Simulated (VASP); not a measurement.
# CeSiPt3 with PBE + U: from relaxation to properties, part 2 of 10

Aim: relax CeSiPt3 with PBE + U, compute its properties on that cell and hold them against experiment. The start is a computed cell from the Materials Project.

VASP 6.6.1, plane waves and PAW; the level of theory is named at each step.

Still holding for the runs below: The k-mesh is coarse for a metal. DFT+U on an f shell has many metastable occupations, and no search among them was made.

So far. Step 2 (Magnetic order: ferromagnetic): The moments fall under 0.1 μB, and the mesh shows no gap.

### 3. Magnetic order: antiferromagnetic, q = (0, 0, 1/2)

This step: PBE, DFT+U (Ce f 7 eV), spin-polarised from an antiferromagnetic start; plane waves and PAW (Ce, Si, Pt) (VASP 6.6.1).

System of this step: CeSiPt3. It takes space group P4mm (No. 99, tetragonal). Conventional cell: a = 4.077 Å, b = 4.077 Å, c = 5.493 Å, α = 90.00°, β = 90.00°, γ = 90.00°. Nearest to Ce lie 4 Pt at 2.97 Å and 4 Si at 3.29 Å. Si has 6 Pt at 2.30 to 3.19 Å and 4 Ce at 3.29 Å nearest. Pt has 2 Si at 2.39 Å nearest. Pt has 1 Si at 2.30 Å and 4 Pt at 2.82 Å and 4 Ce at 2.97 Å nearest. Farther neighbours are not listed.

Next, a pattern with opposite moments, which needs a doubled cell; q is given in the reciprocal vectors of the primitive cell.

INCAR

```
SYSTEM = CeSiPt3
PREC = Accurate
ENCUT = 400
EDIFF = 1E-06
NELM = 150
ISMEAR = 1
SIGMA = 0.2
LREAL = .FALSE.
ALGO = Normal
GGA = PE
NBANDS = 62
ISPIN = 2
MAGMOM = 1 -1 0 0 0 0 0 0 0 0
LDAU = .TRUE.
LDAUTYPE = 2
LDAUL = 3 -1 -1
LDAUU = 7 0 0
LDAUJ = 0 0 0
LDAUPRINT = 1
LASPH = .TRUE.
LMAXMIX = 6
AMIX = 0.2
BMIX = 1E-04
AMIX_MAG = 0.8
BMIX_MAG = 1E-04
LORBIT = 11
LWAVE = .FALSE.
LCHARG = .FALSE.
KPAR = 8
ISIF = 2
```

POSCAR

```
CeSiPt3
1.0
    4.0768344100      0.0000000000      0.0000000000
    0.0000000000      4.0768344100      0.0000000000
    0.0000000000      0.0000000000     10.9851485600
Ce Si Pt
2 2 6
Direct
    0.5000000000      0.5000000000      0.3608885500
    0.5000000000      0.5000000000      0.8608885500
    0.0000000000      0.0000000000      0.0054105600
    0.0000000000      0.0000000000      0.5054105600
    0.5000000000      0.0000000000      0.1188772050
    0.5000000000      0.0000000000      0.6188772050
    0.0000000000      0.5000000000      0.1188772050
    0.0000000000      0.5000000000      0.6188772050
    0.0000000000      0.0000000000      0.2961464750
    0.0000000000      0.0000000000      0.7961464750
```

KPOINTS

```
Automatic mesh
0
Gamma
6 6 2
0 0 0
```

The projector-augmented-wave data sets are Ce, Si and Pt (PBE family, release 64).

Command:

```
mpirun -np 8 vasp_std
```

What it wrote:

```text
[banner, memory and clock lines left out]
running    8 mpi-ranks, on    1 nodes
 distrk:  each k-point on    1 cores,    8 groups
 distr:  one band on    1 cores,    1 groups

 POSCAR found type information on POSCAR CeSiPt
 POSCAR found :  3 types and      10 ions
 [... a notice as in an earlier step ...]

 LDA part: xc-table for (Slater+PW92), standard interpolation
 POSCAR, INCAR and KPOINTS ok, starting setup
 FFT: planning ... GRIDC
 FFT: planning ... GRID_SOFT
 FFT: planning ... GRID
 WAVECAR not read
 entering main loop
       N       E                     dE             d eps       ncg     rms          rms(c)
DAV:   1     0.830123258599E+03    0.83012E+03   -0.32137E+04  4960   0.135E+03
DAV:   2     0.811335464966E+02   -0.74899E+03   -0.66002E+03  5530   0.344E+02
DAV:   3    -0.616374446647E+02   -0.14277E+03   -0.13283E+03  6194   0.134E+02
DAV:   4    -0.720112820256E+02   -0.10374E+02   -0.10013E+02  8128   0.392E+01
DAV:   5    -0.725657005743E+02   -0.55442E+00   -0.54922E+00  8816   0.880E+00    0.297E+01
DAV:   6    -0.659106131506E+02    0.66551E+01   -0.17098E+01  6354   0.169E+01    0.180E+01
DAV:   7    -0.659944806896E+02   -0.83868E-01   -0.17918E+01  8090   0.168E+01    0.175E+01
DAV:   8    -0.646980868585E+02    0.12964E+01   -0.81595E+00  8736   0.169E+01    0.874E+00
DAV:   9    -0.645281184297E+02    0.16997E+00   -0.15851E+00  7922   0.451E+00    0.444E+00
DAV:  10    -0.645946435705E+02   -0.66525E-01   -0.35266E-01  8084   0.215E+00    0.291E+00
DAV:  11    -0.645623567054E+02    0.32287E-01   -0.15383E-01  7910   0.238E+00    0.926E-01
DAV:  12    -0.645716058354E+02   -0.92491E-02   -0.20851E-02  8144   0.669E-01    0.755E-01
DAV:  13    -0.645760643932E+02   -0.44586E-02   -0.42776E-03  8768   0.215E-01    0.936E-01
DAV:  14    -0.645702002950E+02    0.58641E-02   -0.25292E-02  7824   0.480E-01    0.415E-01
DAV:  15    -0.645715965883E+02   -0.13963E-02   -0.33882E-03  8074   0.208E-01    0.322E-01
DAV:  16    -0.645720775809E+02   -0.48099E-03   -0.10208E-03  8172   0.202E-01    0.190E-01
DAV:  17    -0.645725746133E+02   -0.49703E-03   -0.60353E-04  8260   0.123E-01    0.130E-01
DAV:  18    -0.645725428965E+02    0.31717E-04   -0.72745E-04  7662   0.159E-01    0.279E-02
DAV:  19    -0.645725544048E+02   -0.11508E-04   -0.13409E-04  8526   0.425E-02    0.225E-02
DAV:  20    -0.645725532651E+02    0.11397E-05   -0.10115E-05  7480   0.112E-02    0.196E-02
DAV:  21    -0.645725521179E+02    0.11472E-05   -0.22014E-06  4436   0.606E-03    0.140E-02
DAV:  22    -0.645725499756E+02    0.21423E-05   -0.27492E-06  4390   0.856E-03    0.490E-03
DAV:  23    -0.645725503596E+02   -0.38399E-06   -0.84982E-07  3522   0.532E-03
   1 F= -.64572550E+02 E0= -.64580479E+02  d E =0.237861E-01  mag=    -0.0000
```

Wall time 74 s (8 MPI ranks of Intel Xeon 6975P-C (Granite Rapids), shared host); peak memory 3.5 GiB; 7.8 min of CPU time.

OUTCAR, selected parts (step 3):

```text
  LATTYP: Found a simple tetragonal cell.
 ALAT       =     4.0768344100
 C/A-ratio  =     2.6945290034

The static configuration has the point symmetry C_4v.

 Found     20 irreducible k-points:

   k-points           NKPTS =     20   k-points in BZ     NKDIM =     20   number of bands    NBANDS=     62

   dimension x,y,z NGX =    28 NGY =   28 NGZ =   72
   dimension x,y,z NGXF=    56 NGYF=   56 NGZF=  144

   ENCUT  =  400.0 eV  29.40 Ry    5.42 a.u.   6.65  6.65 17.91*2*pi/ulx,y,z

   NELECT =      92.0000    total number of electrons

atom =   1  type =  1  l = 3

 onsite density matrix

spin component  1

  0.0603  0.0000 -0.0501  0.0000 -0.0000 -0.0000 -0.0000
  0.0000  0.0126 -0.0000 -0.0000  0.0000  0.0000  0.0000
 -0.0501 -0.0000  0.0796 -0.0000  0.0000  0.0000  0.0000
  0.0000 -0.0000 -0.0000  0.0117 -0.0000 -0.0000 -0.0000
 -0.0000  0.0000  0.0000 -0.0000  0.0796  0.0000  0.0501
 -0.0000  0.0000  0.0000 -0.0000  0.0000  0.0169 -0.0000
 -0.0000  0.0000  0.0000 -0.0000  0.0501 -0.0000  0.0603

spin component  2

  0.0603 -0.0000 -0.0502  0.0000 -0.0000  0.0000 -0.0000
 -0.0000  0.0126  0.0000 -0.0000 -0.0000  0.0000  0.0000
 -0.0502  0.0000  0.0796  0.0000  0.0000  0.0000  0.0000
  0.0000 -0.0000  0.0000  0.0117 -0.0000 -0.0000 -0.0000
 -0.0000 -0.0000  0.0000 -0.0000  0.0796  0.0000  0.0502
  0.0000  0.0000  0.0000 -0.0000  0.0000  0.0169  0.0000
 -0.0000  0.0000  0.0000 -0.0000  0.0502  0.0000  0.0603

 occupancies and eigenvectors

  o =  0.0117  v =  0.0000  0.0000  0.0000  0.0000  0.0000  0.0000  0.0000 -0.0000  0.0000 -0.0000  1.0000  0.0000  0.0000 -0.0000      0.0000  0.0000  0.0000  0.0000  0.0000  0.0000  0.0000  0.0000  0.0000  0.0000  0.0000  0.0000  0.0000  0.0000
  o =  0.0117  v =  0.0000  0.0000 -0.0000 -1.0000  0.0000 -0.0000 -0.0000  0.0000  0.0000  0.0000  0.0000  0.0000  0.0000  0.0000      0.0000  0.0000  0.0000  0.0000  0.0000  0.0000  0.0000  0.0000  0.0000  0.0000  0.0000  0.0000  0.0000  0.0000
  o =  0.0126  v =  0.0000  0.0000  0.0000  0.0000  0.0000  0.0000  0.0000 -0.0000 -1.0000 -0.0000  0.0000  0.0000  0.0000  0.0000      0.0000  0.0000  0.0000  0.0000  0.0000  0.0000  0.0000  0.0000  0.0000  0.0000  0.0000  0.0000  0.0000  0.0000
  o =  0.0126  v =  0.0000 -1.0000  0.0000 -0.0000 -0.0000  0.0000  0.0000  0.0000  0.0000  0.0000  0.0000  0.0000  0.0000  0.0000      0.0000  0.0000  0.0000  0.0000  0.0000  0.0000  0.0000  0.0000  0.0000  0.0000  0.0000  0.0000  0.0000  0.0000
  o =  0.0169  v =  0.0000  0.0000  0.0000  0.0000  0.0000  0.0000  0.0000  0.0000 -0.0000  0.0000  0.0000  0.0000 -1.0000  0.0000      0.0000  0.0000  0.0000  0.0000  0.0000  0.0000  0.0000  0.0000  0.0000  0.0000  0.0000  0.0000  0.0000  0.0000
  o =  0.0169  v =  0.0000 -0.0000  0.0000  0.0000 -0.0000 -1.0000  0.0000  0.0000  0.0000  0.0000  0.0000  0.0000  0.0000  0.0000      0.0000  0.0000  0.0000  0.0000  0.0000  0.0000  0.0000  0.0000  0.0000  0.0000  0.0000  0.0000  0.0000  0.0000
  o =  0.0189  v =  0.0000  0.0000  0.0000  0.0000  0.0000  0.0000  0.0000 -0.7709  0.0000 -0.6369 -0.0000  0.0049 -0.0000 -0.0059      0.0000  0.0000  0.0000  0.0000  0.0000  0.0000  0.0000  0.0000  0.0000  0.0000  0.0000  0.0000  0.0000  0.0000
  o =  0.0189  v =  0.0000  0.0000  0.0000  0.0000  0.0000  0.0000  0.0000 -0.0059 -0.0000 -0.0049  0.0000 -0.6369  0.0000  0.7709      0.0000  0.0000  0.0000  0.0000  0.0000  0.0000  0.0000  0.0000  0.0000  0.0000  0.0000  0.0000  0.0000  0.0000
  o =  0.0189  v = -0.7712  0.0000 -0.6366  0.0000 -0.0000 -0.0000 -0.0000  0.0000  0.0000  0.0000  0.0000  0.0000  0.0000  0.0000      0.0000  0.0000  0.0000  0.0000  0.0000  0.0000  0.0000  0.0000  0.0000  0.0000  0.0000  0.0000  0.0000  0.0000
  o =  0.0189  v =  0.0000  0.0000 -0.0000 -0.0000 -0.6366  0.0000  0.7712  0.0000  0.0000  0.0000  0.0000  0.0000  0.0000  0.0000      0.0000  0.0000  0.0000  0.0000  0.0000  0.0000  0.0000  0.0000  0.0000  0.0000  0.0000  0.0000  0.0000  0.0000
  o =  0.1210  v =  0.0000  0.0000  0.0000  0.0000  0.0000  0.0000  0.0000  0.6369  0.0000 -0.7710  0.0000 -0.0000 -0.0000 -0.0000      0.0000  0.0000  0.0000  0.0000  0.0000  0.0000  0.0000  0.0000  0.0000  0.0000  0.0000  0.0000  0.0000  0.0000
  o =  0.1210  v =  0.0000  0.0000  0.0000  0.0000  0.0000  0.0000  0.0000  0.0000  0.0000 -0.0000  0.0000  0.7710 -0.0000  0.6369      0.0000  0.0000  0.0000  0.0000  0.0000  0.0000  0.0000  0.0000  0.0000  0.0000  0.0000  0.0000  0.0000  0.0000
  o =  0.1210  v = -0.6366  0.0000  0.7712 -0.0000  0.0000  0.0000  0.0000  0.0000  0.0000  0.0000  0.0000  0.0000  0.0000  0.0000      0.0000  0.0000  0.0000  0.0000  0.0000  0.0000  0.0000  0.0000  0.0000  0.0000  0.0000  0.0000  0.0000  0.0000
  o =  0.1210  v =  0.0000  0.0000 -0.0000 -0.0000  0.7712  0.0000  0.6366  0.0000  0.0000  0.0000  0.0000  0.0000  0.0000  0.0000      0.0000  0.0000  0.0000  0.0000  0.0000  0.0000  0.0000  0.0000  0.0000  0.0000  0.0000  0.0000  0.0000  0.0000

atom =   2  type =  1  l = 3

 onsite density matrix

spin component  1

  0.0603 -0.0000 -0.0502 -0.0000 -0.0000 -0.0000 -0.0000
 -0.0000  0.0126  0.0000 -0.0000  0.0000 -0.0000 -0.0000
 -0.0502  0.0000  0.0796 -0.0000  0.0000  0.0000 -0.0000
 -0.0000 -0.0000 -0.0000  0.0117 -0.0000  0.0000 -0.0000
 -0.0000  0.0000  0.0000 -0.0000  0.0796  0.0000  0.0502
 -0.0000 -0.0000  0.0000  0.0000  0.0000  0.0169  0.0000
[...]
o =  0.1210  v =  0.0000 -0.0000  0.0000  0.0000 -0.7710  0.0000 -0.6369  0.0000  0.0000  0.0000  0.0000  0.0000  0.0000  0.0000      0.0000  0.0000  0.0000  0.0000  0.0000  0.0000  0.0000  0.0000  0.0000  0.0000  0.0000  0.0000  0.0000  0.0000
  o =  0.1210  v =  0.6369  0.0000 -0.7710 -0.0000 -0.0000 -0.0000 -0.0000  0.0000  0.0000  0.0000  0.0000  0.0000  0.0000  0.0000      0.0000  0.0000  0.0000  0.0000  0.0000  0.0000  0.0000  0.0000  0.0000  0.0000  0.0000  0.0000  0.0000  0.0000
  o =  0.1210  v =  0.0000  0.0000  0.0000  0.0000  0.0000  0.0000  0.0000  0.0000 -0.0000 -0.0000  0.0000  0.7712  0.0000  0.6366      0.0000  0.0000  0.0000  0.0000  0.0000  0.0000  0.0000  0.0000  0.0000  0.0000  0.0000  0.0000  0.0000  0.0000
  o =  0.1210  v =  0.0000  0.0000  0.0000  0.0000  0.0000  0.0000  0.0000 -0.6366  0.0000  0.7712 -0.0000  0.0000  0.0000  0.0000      0.0000  0.0000  0.0000  0.0000  0.0000  0.0000  0.0000  0.0000  0.0000  0.0000  0.0000  0.0000  0.0000  0.0000

 E-fermi :   9.9404

 spin component 1
 k-point     1 :       0.0000    0.0000    0.0000
  band No.  band energies     occupation
    ...
     42       9.5408      1.00804
     43       9.5409      1.00805
     44       9.7741      0.99770
     45       9.8814      0.73817
     46       9.8814      0.73817
     47      10.0919      0.02164
     48      10.0919      0.02164
     49      10.3174     -0.01139
     50      10.3174     -0.01139
     51      10.5996     -0.00002
    ...

 k-point     2 :       0.1667    0.0000    0.0000
  band No.  band energies     occupation
    ...
     42       8.6909      1.00000
     43       8.7528      1.00000
     44       9.2603      1.00001
     45       9.5119      1.00490
     46       9.9387      0.50745
     47      10.2042     -0.03427
     48      10.2582     -0.02359
     49      10.2852     -0.01752
     50      10.4497     -0.00094
     51      10.6624     -0.00000
    ...

 k-point     3 :       0.3333    0.0000    0.0000
  band No.  band energies     occupation
    ...
     42       7.9230      1.00000
     43       8.2707      1.00000
     44       8.5939      1.00000
     45       9.4556      1.00161
     46       9.5531      1.00975
     47      10.2361     -0.02861
     48      10.3371     -0.00843
     49      10.3531     -0.00648
     50      10.3946     -0.00303
     51      10.4714     -0.00056
    ...

 k-point     4 :       0.5000    0.0000    0.0000
  band No.  band energies     occupation
    ...
     42       7.5722      1.00000
     43       8.1015      1.00000
     44       8.5873      1.00000
     45       8.6826      1.00000
     46       9.9096      0.62881
     47      10.2459     -0.02642
     48      10.2568     -0.02392
     49      10.2886     -0.01680
     50      10.3071     -0.01318
     51      10.3630     -0.00546
    ...

  Total        0.7815723      0.7815723      2.4344372      0.0000000      0.0000000      0.0000000
  in kB        6.8584764      6.8584764     21.3627460      0.0000000      0.0000000      0.0000000
  external PRESSURE =      11.6932329 kB  Pullay stress =       0.0000000 kB

  energy-cutoff  :      400.00
  volume of cell :      182.58
      direct lattice vectors                 reciprocal lattice vectors
     4.076834410  0.000000000  0.000000000     0.245288354  0.000000000  0.000000000
     0.000000000  4.076834410  0.000000000     0.000000000  0.245288354  0.000000000
     0.000000000  0.000000000 10.985148560     0.000000000  0.000000000  0.091031996

 POSITION                                       TOTAL-FORCE (eV/Angst)
 -----------------------------------------------------------------------------------
      2.03842      2.03842      3.96441        -0.000000     -0.000000      0.218364
      2.03842      2.03842      9.45699        -0.000000     -0.000000      0.218364
      0.00000      0.00000      0.05944        -0.000000      0.000000     -0.273320
      0.00000      0.00000      5.55201        -0.000000      0.000000     -0.273320
      2.03842      0.00000      1.30588         0.000000      0.000000      0.151614
      2.03842      0.00000      6.79846         0.000000      0.000000      0.151614
      0.00000      2.03842      1.30588        -0.000000     -0.000000      0.151614
      0.00000      2.03842      6.79846        -0.000000      0.000000      0.151614
      0.00000      0.00000      3.25321         0.000000      0.000000     -0.248272
      0.00000      0.00000      8.74579         0.000000      0.000000     -0.248272
 -----------------------------------------------------------------------------------
    total drift:                               -0.000000      0.000000     -0.001691

  FREE ENERGIE OF THE ION-ELECTRON SYSTEM (eV)
  ---------------------------------------------------
  free  energy   TOTEN  =       -64.5725503596 eV

  energy  without entropy=      -64.5963364568  energy(sigma->0) =      -64.58047906

 total charge
# of ion       s       p       d       f       tot
--------------------------------------------------
    1        2.008   5.740   0.986   0.638   9.373
    2        2.008   5.740   0.986   0.638   9.373
    3        0.739   0.904   0.000   0.000   1.643
    4        0.739   0.904   0.000   0.000   1.643
    5        0.685   0.617   8.080   0.000   9.383
    6        0.685   0.617   8.080   0.000   9.383
    7        0.685   0.617   8.080   0.000   9.383
    8        0.685   0.617   8.080   0.000   9.383
    9        0.807   0.602   8.124   0.000   9.533
   10        0.807   0.602   8.124   0.000   9.533
--------------------------------------------------
tot          9.849  16.961  50.543   1.277  78.630

 magnetization (x)
# of ion       s       p       d       f       tot
--------------------------------------------------
    1       -0.000   0.000  -0.000   0.000   0.000
    2        0.000  -0.000   0.000  -0.000  -0.000
    3       -0.000  -0.000   0.000   0.000  -0.000
    4        0.000   0.000   0.000   0.000   0.000
    5       -0.000  -0.000  -0.000   0.000  -0.000
    6        0.000   0.000   0.000   0.000   0.000
    7       -0.000  -0.000  -0.000   0.000  -0.000
    8        0.000   0.000   0.000   0.000   0.000
    9        0.000  -0.000   0.000   0.000   0.000
   10       -0.000   0.000  -0.000   0.000  -0.000
--------------------------------------------------
tot          0.000   0.000   0.000   0.000   0.000

[... 1 part as in an earlier step ...]

[... 6 further parts left out ...]
```

This step gave:

```
SCF cycles              : 23
electrons               : 92
bands                   : 62
irreducible k-points    : 20
free energy (TOTEN)     : -64.5726 eV
energy at zero smearing : -64.5805 eV
Fermi energy            : 9.940 eV
pressure                : 1.169 GPa
```

The spin moment in the PAW sphere vanishes on all atoms.

Force by atom:

```tsv
atom	x (eV/Å)	y (eV/Å)	z (eV/Å)	size
Ce1	0.000	0.000	0.218	0.218
Ce2	0.000	0.000	0.218	0.218
Si3	0.000	0.000	-0.273	0.273
Si4	0.000	0.000	-0.273	0.273
Pt5	0.000	0.000	0.152	0.152
Pt6	0.000	0.000	0.152	0.152
Pt7	0.000	0.000	0.152	0.152
Pt8	0.000	0.000	0.152	0.152
Pt9	0.000	0.000	-0.248	0.248
Pt10	0.000	0.000	-0.248	0.248
```

The energy lies -0.0 meV an atom from the first pattern, a difference of sampling, since both runs hold the same state. The moments fall under 0.1 μB, and the mesh shows no gap.

(Continued in part 3 of 10.)

[Lines on the potential files, build, host, timing and source positions are cut from VASP's logs without a mark.]

[Logs are printed without paths, hosts, clocks, repeated set-up lines and the standing remarks that a program may print on its own settings, such as how far it seeks lower states.]

[Hosts, paths, dates, database ids (printed as entryN), source tags and the programs' standing remarks are cut or masked in the printed files.]

[A measured line is paired with the nearest computed mode of its activity, which favours agreement.]

[In band tables of VASP the shares of atoms and orbitals are scaled to a sum of 1 inside the atoms' spheres.]
